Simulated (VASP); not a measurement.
G0W0@PBE gap of BAs (zinc blende) on a 4×4×4 Γ-centred mesh, against ENCUTGW, at NBANDS = 192 and NOMEGA = 64; VASP with its GW potentials, 500 eV. The gap is the smallest on this mesh. Fit it as a straight line in ENCUTGW^(−3/2).

```json
[
 {"ENCUTGW": "120", "gap (eV)": "1.847"},
 {"ENCUTGW": "160", "gap (eV)": "1.896"},
 {"ENCUTGW": "200", "gap (eV)": "1.920"},
 {"ENCUTGW": "250", "gap (eV)": "1.934"}
]
```

Q: Fit the rows as the text says and predict the value at 300.

A: The line's intercept is 1.980 eV. The line misses the rows by up to 0.002 and gives 1.947 at 300. The run gave 1.940, -0.007 from the line. With NBANDS held at 192 the gap levels off faster than the line, so the intercept shouldn't be taken as the converged gap.

Left out are failed runs, those that VASP or the mesh makes unfit, and the lowest settings.

The compound is BAs in the zinc blende structure. The cell was not relaxed at this level.
